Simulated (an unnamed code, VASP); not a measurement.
# Cross-check of GaP (GaP(110)) between VASP and the unnamed code, part 2 of 3

One calculation is typed for both programs; each brings its own data sets and cutoff. How far apart do they land?  The structure shown is the end of the VASP relaxation below.

VASP 6.6.1 and the unnamed code.

So far: Set-up; VASP: relaxation, PBE.

**3. The unnamed code: single point, PBE**

Level of this step: the unnamed code beside VASP: Kohn-Sham DFT, plane waves, PBE (unnamed code).

The unnamed code runs on its default PAW (the set named soft_2) files.

The same cell, functional, mesh and smearing now go to the unnamed code, which takes its cutoff from its data sets.

File input.yaml:

```yaml
crystal:
  lattice:
    - [3.79567158, 0.0, 0.0]
    - [0.0, 5.36789022, 0.0]
    - [0.0, 0.0, 31.94297149]
  atoms:
    - { symbol: Ga, position: [0.0, 0.05628984, 0.26293829] }
    - { symbol: Ga, position: [0.5, 0.47979827, 0.30930511] }
    - { symbol: Ga, position: [0.0, 0.98590586, 0.37598684] }
    - { symbol: Ga, position: [0.5, 0.48479817, 0.43699713] }
    - { symbol: Ga, position: [0.0, 0.98703287, 0.5] }
    - { symbol: Ga, position: [0.5, 0.48479817, 0.56300287] }
    - { symbol: Ga, position: [0.0, 0.98590586, 0.62401316] }
    - { symbol: Ga, position: [0.5, 0.47979827, 0.69069489] }
    - { symbol: Ga, position: [0.0, 0.05628984, 0.73706171] }
    - { symbol: P, position: [0.0, 0.73975537, 0.31352935] }
    - { symbol: P, position: [0.5, 0.27437726, 0.24228075] }
    - { symbol: P, position: [0.0, 0.7426427, 0.43787173] }
    - { symbol: P, position: [0.5, 0.24548061, 0.37396162] }
    - { symbol: P, position: [0.0, 0.7426427, 0.56212827] }
    - { symbol: P, position: [0.5, 0.24487097, 0.5] }
    - { symbol: P, position: [0.0, 0.73975537, 0.68647065] }
    - { symbol: P, position: [0.5, 0.24548061, 0.62603838] }
    - { symbol: P, position: [0.5, 0.27437726, 0.75771925] }
hamiltonian:
  xc: pbe
  pseudopotentials: { kind: paw }
kpoints:
  mp_grid: { grid: [6, 5, 1] }
scf:
  occupations: { method: gaussian, width: 0.03 }
  n_extra_bands: 8
efield:
  axis: 3
  dipole_correction: true
  ramp_width: 0.04
output:
  forces: true
  eigenvalues: true
  write_density: true
  write_potential: true
  elf: true
  volumetric_format: npy
```

Run with:

```bash
dft run input.yaml --threads 8 --pin off --max-ram 18432MiB --backend cpu --events-out ev --progress --plain --runs-dir out
```

Numbers of over 12 decimals in the logs are rounded to 6 here.

The log of the run:

```text
scf.n_extra_bands = 8 over 81 filled bands (N_el = 162.0): the run solves 89 bands
Engine: dft, aarch64-unknown-linux-gnu
Pseudopotentials: kind: paw
Pseudopotential: Ga, paw, valence charge 13, recommended cutoff 420 eV (normal), Ga.paw
Pseudopotential: P, paw, valence charge 5, recommended cutoff 420 eV (normal), P.paw
Functional definition: PBE
  parameter kappa = 0.804
  parameter beta = 0.066725
  exchange = pbe_x(kappa = kappa, mu = beta*pi^2/3)
  correlation = pbe_c(beta = beta)
Crystal: 18 atoms, lattice volume = 650.830 Å³
Basis set: ecut = 420 eV, 12643 PW (Γ), exchange–correlation on 54×72×432 points (8 copies of the dense FFT grid, shifted against one another)
Bands: 89, of which v1, the nominal top of the filled ones, is band 81 counted from 1 (80 counted from 0)
Symmetry: 2 space group operations
k-points: 12 of 30 (time reversal used)
Non-local potential: Ga, projectors of the file, l = 0: 2, l = 1: 2, l = 2: 3, l = 3: 1
Non-local potential: P, projectors of the file, l = 0: 2, l = 1: 2, l = 2: 2
PAW form: soft (Blöchl's): semilocal exchange-correlation on the pseudo side does not see the compensation charge
PAW one-centre angular grid: Ga, 590 points (default); XC on 64 Gauss nodes
PAW one-centre angular grid: P, 110 points (default); XC on 64 Gauss nodes
Initial density: superposition of atomic densities (neutral atoms: chi_scale 0, normalization atom), corrected by the library's trained network
Initial wavefunctions: pseudopotential atomic-orbital guess
Functional: x = pbe(κ = 0.804, μ = 0.219515), c = pbe(β = 0.066725)
SCF iter   1: F=—  HF=-40853.834853 eV  |F-HF|=—  |Δ(HF+E_count)|=         —  Δρ=1.58e-3  dr2=5.61e-2  ethr=1.77e-3  p=0.000 e·Å  D=4.28e-14 V/Å  ΔV_dip=-0.00 eV  dr2_dipole=2.01e-10  V_vac-E_F(+/−)=4.56/4.56 eV  ⟨swp⟩=9.0  Hψ=5322  notcnv=0
efield: sawtooth ramp at fractional position 0.9800 (placed from the atoms, in the widest stretch of the axis that holds none; the zero of the levels goes with the place), width 0.0400; the density the first Hamiltonian is built on has a dipole p = 0.000 e·Å; the dipole correction subtracts the counter field D = 4.28e-14 V/Å, which shifts the + side's vacuum level by -0.00 eV against the − side's; the planar-averaged density in the ramp window peaks in size at 1.5e-5 e/Å³
preconditioner: auto → Resta (q_TF=auto, 2.164 Å⁻¹)  ε∞=3.1  [insulator: Δε(μ)=0.883 eV  Ē_g=12.750 eV  σ=0.030 eV  W_gap=1.00  n_scr=118 (ndim 8)  ℏωp=18.5 eV  f_vac=0.413  D(μ)=0.00/eV (n_scr^D=0)  ε∞_Penn≈3.1  vacuum switching on, ρ_ref=1.2e-2 e/Å³]
SCF iter   2: F=—  HF=-40853.816790 eV  |F-HF|=—  |Δ(HF+E_count)|=   1.81e-2  Δρ=9.87e-4  dr2=2.74e-2  ethr=3.46e-5  p=-0.000 e·Å  D=-1.97e-6 V/Å  ΔV_dip=0.00 eV  dr2_dipole=1.67e-9  V_vac-E_F(+/−)=4.69/4.69 eV  ⟨swp⟩=3.6  Hψ=2435  notcnv=0  defer=23
SCF iter   3: F=—  HF=-40853.814335 eV  |F-HF|=—  |Δ(HF+E_count)|=   2.46e-3  Δρ=5.77e-4  dr2=2.92e-3  ethr=1.69e-5  p=0.000 e·Å  D=9.20e-7 V/Å  ΔV_dip=-0.00 eV  dr2_dipole=1.87e-10  V_vac-E_F(+/−)=4.60/4.60 eV  ⟨swp⟩=2.0  Hψ=1308  notcnv=0  defer=23
SCF iter   4: F=—  HF=-40853.815265 eV  |F-HF|=—  |Δ(HF+E_count)|=   9.30e-4  Δρ=2.47e-4  dr2=1.31e-3  ethr=1.80e-6  p=-0.000 e·Å  D=-2.13e-6 V/Å  ΔV_dip=0.00 eV  dr2_dipole=1.42e-9  V_vac-E_F(+/−)=4.59/4.59 eV  ⟨swp⟩=2.0  Hψ=1948  notcnv=0  defer=23
SCF iter   5: F=—  HF=-40853.815105 eV  |F-HF|=—  |Δ(HF+E_count)|=   1.59e-4  Δρ=9.80e-5  dr2=1.09e-4  ethr=8.07e-7  p=0.000 e·Å  D=1.54e-6 V/Å  ΔV_dip=-0.00 eV  dr2_dipole=4.87e-10  V_vac-E_F(+/−)=4.58/4.58 eV  ⟨swp⟩=2.0  Hψ=1877  notcnv=0  defer=23
SCF iter   6: F=—  HF=-40853.815132 eV  |F-HF|=—  |Δ(HF+E_count)|=   2.68e-5  Δρ=2.56e-5  dr2=1.12e-5  ethr=6.76e-8  p=-0.000 e·Å  D=-3.61e-6 V/Å  ΔV_dip=0.00 eV  dr2_dipole=2.98e-9  V_vac-E_F(+/−)=4.58/4.58 eV  ⟨swp⟩=2.9  Hψ=2039  notcnv=0  defer=23
SCF iter   7: F=—  HF=-40853.815121 eV  |F-HF|=—  |Δ(HF+E_count)|=   1.14e-5  Δρ=1.82e-5  dr2=2.46e-6  ethr=6.91e-9  p=0.000 e·Å  D=7.98e-6 V/Å  ΔV_dip=-0.00 eV  dr2_dipole=1.49e-8  V_vac-E_F(+/−)=4.58/4.58 eV  ⟨swp⟩=2.2  Hψ=2042  notcnv=0  defer=23
SCF iter   8: F=—  HF=-40853.815121 eV  |F-HF|=—  |Δ(HF+E_count)|=   1.28e-7  Δρ=4.27e-6  dr2=1.25e-7  ethr=1.52e-9  p=-0.000 e·Å  D=-5.36e-6 V/Å  ΔV_dip=0.00 eV  dr2_dipole=7.56e-9  V_vac-E_F(+/−)=4.58/4.58 eV  ⟨swp⟩=2.0  Hψ=2017  notcnv=0  defer=23
SCF iter   9: F=-40853.815121 eV  HF=-40853.815121 eV  |F-HF|=4.41e-8  |Δ(HF+E_count)|=   1.88e-7  Δρ=1.55e-6  dr2=4.18e-8  ethr=6.17e-11  p=0.000 e·Å  D=1.16e-5 V/Å  ΔV_dip=-0.00 eV  dr2_dipole=3.12e-8  V_vac-E_F(+/−)=4.58/4.58 eV  ⟨swp⟩=18.2  Hψ=9755  notcnv=0
SCF 1 converged in 9 iterations: F = -40853.815121 eV  dr2 = 4.18e-8
  greatest PAW one-centre occupation: 0.995 electrons in one spin orbital (limit 2), on the Ga atom at site 8 (counted from 0), in its partial waves of l = 2
WARN: The output density's exchange-correlation potential varies sharply where the density is thin. Do not read a vacuum level from v_tot or v_xc, or from such a field of the output density. On a cell that repeats whose density bears no net charge and no dipole along the vacuum's axis use v_es (v_loc + v_h of the components); under efield.dipole_correction with no amplitude use v_es + v_field, which holds any externa [...]
SCF converged after 9 iterations
Free energy (F): -40853.815121 eV
Harris-Foulkes:  -40853.815121 eV  (|F-HF|=4.41e-8)
Internal energy: -40853.815121 eV  (E = F + TS)
E sigma→0 (E₀):  -40853.815121 eV
Fermi energy:    2.289571 eV
Dipole field:    D = -0.000120 V/Å  (p = -0.000432 e·Å, saw-weighted, corrected)
Work function:   Φ+ = 4.5783 eV   Φ− = 4.5744 eV
Levels:          The Fermi level and band energies are counted from a zero that moves with the ramp; work functions are not
--- Per-component energies (eV) ---
  E_band       = -1388.439795
  E_kinetic    = 1668.567993
  E_local      = -143369.546910  (includes V_loc(G=0)·N_el)
  E_nonlocal   = 4127.880231
  E_hartree    = 70508.575149
  E_xc         = -1172.843858
  E_vxc        = -1065.292291  (∫ρ·V_xc dr)
  E_paw        = -23023.011208  (= ΣΔE_a)
  E_vpaw       = -3767.186272  (= ΣTr[D̂ρ^β])
  E_aug_tail   = -0.000939  (compensation charges beyond the density's cutoff)
  E_efield     = 0.000000  (sawtooth field / dipole correction)
  E_vefield    = 0.000000  (∫n·V_field dr)
  E_ewald      = 50406.564422
  E_smearing   = -0.000000  (= −TS)
  E_closure    = -0.000000  (closes the sum)
  Σ components = -40853.815121   (vs F -40853.815121, Δ=0.00e0)
--- Forces (eV/Å), atoms counted from 1 ---
  atom   1  Ga     0.00000000     0.03403674     0.01774538
  atom   2  Ga     0.00000000     0.05114918     0.04007181
  atom   3  Ga     0.00000000     0.02963023    -0.00506863
  atom   4  Ga     0.00000000     0.02406555     0.00106705
  atom   5  Ga     0.00000000     0.00770886    -0.00005039
  atom   6  Ga     0.00000000     0.02406483    -0.00116813
  atom   7  Ga     0.00000000     0.02962437     0.00497725
  atom   8  Ga     0.00000000     0.05113453    -0.04014505
  atom   9  Ga     0.00000000     0.03399878    -0.01776416
  atom  10  P      0.00000000     0.00574849     0.00108835
  atom  11  P      0.00000000    -0.06882983     0.13466176
  atom  12  P      0.00000000    -0.01775695     0.01112156
  atom  13  P      0.00000000    -0.03592517     0.01479516
  atom  14  P      0.00000000    -0.01775671    -0.01100245
  atom  15  P      0.00000000    -0.05186929     0.00006294
  atom  16  P      0.00000000     0.00576240    -0.00098821
  atom  17  P      0.00000000    -0.03592302    -0.01466903
  atom  18  P      0.00000000    -0.06884369    -0.13462668
  max |Σ_I F_I| component: 1.09e-4 eV/Å
--- Band table (eV; the first three rows and the last of 12) ---
  k-point 0: bands = [... 77 lower, 1.4771, 1.5001, 1.7167, 1.8346, 3.1590, 3.4924, 3.7433, 3.7556, ... 4 higher]
  k-point 1: bands = [... 77 lower, 1.2736, 1.2893, 1.4142, 1.4475, 3.2211, 3.6512, 4.0507, 4.0620, ... 4 higher]
  k-point 2: bands = [... 77 lower, 0.8661, 0.8814, 0.8946, 0.9591, 3.3500, 3.5384, 3.8521, 3.8541, ... 4 higher]
  k-point 11: bands = [... 77 lower, 0.2422, 0.3741, 0.7662, 0.7882, 3.0216, 3.3476, 3.6576, 4.4068, ... 4 higher]
```

It took 32 s on 8 threads of Arm Neoverse N1, shared host; peak memory 2.4 GiB.

Reading the cycles: dr2 is the Hartree energy of the density residual (eV), the measure of convergence; HF is the Harris–Foulkes estimate of the energy, which meets the free energy F at convergence.

**4. Differences**

Known differences besides the PAW data sets themselves: the data sets hold 162 valence electrons in the unnamed code (default PAW (the set named soft_2) files) and 72 in VASP; the cutoff is 420 eV in the unnamed code and 320 eV in VASP (PREC = Normal, projectors in real space); VASP leaves aspherical gradient terms in its spheres out (LASPH is not set), the unnamed code keeps them. Total energies have different zeros and are not compared.

Both answers:

```tsv
quantity	unnamed code	VASP	difference
gap on the k mesh (eV)	0.910	0.923	-0.013
```

At this near-relaxed geometry the largest component of a force difference is 130 meV/Å.

**5. Further runs**

The difference is large enough to ask for its cause, so further runs change the set-up of one program at a time, as the table lists.

```tsv
run	r.m.s. force difference (meV/Å)
as above	35
norm-conserving potentials (cutoff 1088 eV)	33
```

The further unnamed-code run took 1.9 min on 8 threads of Arm Neoverse N1, shared host.

**6. VASP: band structure, PBE**

Levels along a path test the potential and the projectors away from the mesh points.

File INCAR:

```
SYSTEM = GaP
PREC = Normal
ENCUT = 320
EDIFF = 1E-06
NELM = 120
ISMEAR = 0
SIGMA = 0.03
LREAL = Auto
ALGO = Fast
GGA = PE
NBANDS = 54
LORBIT = 11
LWAVE = .FALSE.
LCHARG = .TRUE.
KPAR = 2
IDIPOL = 3
LDIPOL = .TRUE.
DIPOL = 0.5 0.5 0.5
LVHAR = .TRUE.
LVACPOTAV = .TRUE.
NEDOS = 1500
```

File POSCAR:

```
GaP
1.0
    3.7956715778      0.0000000000      0.0000000000
    0.0000000000      5.3678902236      0.0000000000
    0.0000000000      0.0000000000     31.9429714936
Ga P
9 9
Direct
    0.0000000000      0.0562898400      0.2629382933
    0.5000000000      0.4797982728      0.3093051115
    0.0000000000      0.9859058634      0.3759868409
    0.5000000000      0.4847981672      0.4369971308
    0.0000000000      0.9870328742      0.5000000000
    0.5000000000      0.4847981672      0.5630028692
    0.0000000000      0.9859058634      0.6240131591
    0.5000000000      0.4797982728      0.6906948885
    0.0000000000      0.0562898400      0.7370617067
    0.0000000000      0.7397553696      0.3135293535
    0.5000000000      0.2743772561      0.2422807540
    0.0000000000      0.7426426995      0.4378717303
    0.5000000000      0.2454806071      0.3739616170
    0.0000000000      0.7426426995      0.5621282697
    0.5000000000      0.2448709746      0.5000000000
    0.0000000000      0.7397553696      0.6864706465
    0.5000000000      0.2454806071      0.6260383830
    0.5000000000      0.2743772561      0.7577192460
```

File KPOINTS:

```
Automatic mesh
0
Gamma
6 5 1
0 0 0
```

File KPOINTS_OPT:

```
Line mode
14
Line-mode
Reciprocal
  0.00000000   0.00000000   0.00000000 GAMMA
  0.50000000   0.00000000   0.00000000 X

  0.50000000   0.00000000   0.00000000 X
  0.50000000   0.50000000   0.00000000 S

  0.50000000   0.50000000   0.00000000 S
  0.00000000   0.50000000   0.00000000 Y

  0.00000000   0.50000000   0.00000000 Y
  0.00000000   0.00000000   0.00000000 GAMMA

  0.00000000   0.00000000   0.00000000 GAMMA
  0.50000000   0.50000000   0.00000000 S
```

PAW data sets: Ga and P (PBE family, release 64).

Run with:

```bash
mpirun -np 4 vasp_std
```

The log of the run:

```text
[banner, memory and clock lines left out]
running    4 mpi-ranks, on    1 nodes
[...]
LDA part: xc-table for (Slater+PW92), standard interpolation
 POSCAR, INCAR and KPOINTS ok, starting setup
[...]
entering main loop
       N       E                     dE             d eps       ncg     rms          rms(c)
DAV:   1     0.292342918028E+03    0.29234E+03   -0.19385E+04  1320   0.702E+02
DAV:   2    -0.485840355770E+02   -0.34093E+03   -0.32917E+03  1750   0.157E+02
DAV:   3    -0.814004802735E+02   -0.32816E+02   -0.32384E+02  1544   0.501E+01
DAV:   4    -0.827054607177E+02   -0.13050E+01   -0.13002E+01  1856   0.113E+01
[...]
RMM:  24    -0.796779326057E+02   -0.44186E-05   -0.27872E-07   967   0.123E-03    0.634E-04
RMM:  25    -0.796779337189E+02   -0.11132E-05   -0.33698E-08   552   0.614E-04    0.219E-04
RMM:  26    -0.796779345243E+02   -0.80535E-06   -0.34289E-08   574   0.631E-04
|                                                                             |
[...]
|     workfunction values.                                                    |
|                                                                             |

   1 F= -.79677935E+02 E0= -.79677935E+02  d E =-.259803E-11
 Start KPOINTS_OPT (optional k-point list driver)
k-point batch [1-12\70]
       N       E                     dE             ncg
DAV:   1    -0.226365608580E+03   -0.73528E+04     1296
DAV:   2    -0.420209746577E+04   -0.39757E+04     1690
DAV:   3    -0.459378232867E+04   -0.39168E+03     1576
DAV:   4    -0.460880227730E+04   -0.15020E+02     1856
[...]
DAV:   8    -0.460915661824E+04   -0.46155E-04     1808
DAV:   9    -0.460915662084E+04   -0.25947E-05     1352
DAV:  10    -0.460915662101E+04   -0.17063E-06     1040
[...]
k-point batch [61-70\70]
       N       E                     dE             ncg
DAV:   1    -0.972113359612E+02   -0.12956E+05     1080
DAV:   2    -0.334392181056E+04   -0.32467E+04     1464
DAV:   3    -0.363805998265E+04   -0.29414E+03     1312
DAV:   4    -0.364837930484E+04   -0.10319E+02     1512
[...]
DAV:   8    -0.364871172924E+04   -0.37983E-04     1496
DAV:   9    -0.364871173076E+04   -0.15182E-05     1176
DAV:  10    -0.364871173088E+04   -0.12052E-06      984
```

(Part 2 of 3 ends here.)

[Lines on the potential files, build, host, timing and source positions are cut from VASP's logs without a mark.]

[Logs are printed without paths, hosts, clocks, repeated set-up lines and the standing remarks that a program may print on its own settings, such as how far it seeks lower states.]

[Hosts, paths, dates, database ids (printed as entryN), source tags and the programs' standing remarks are cut or masked in the printed files.]
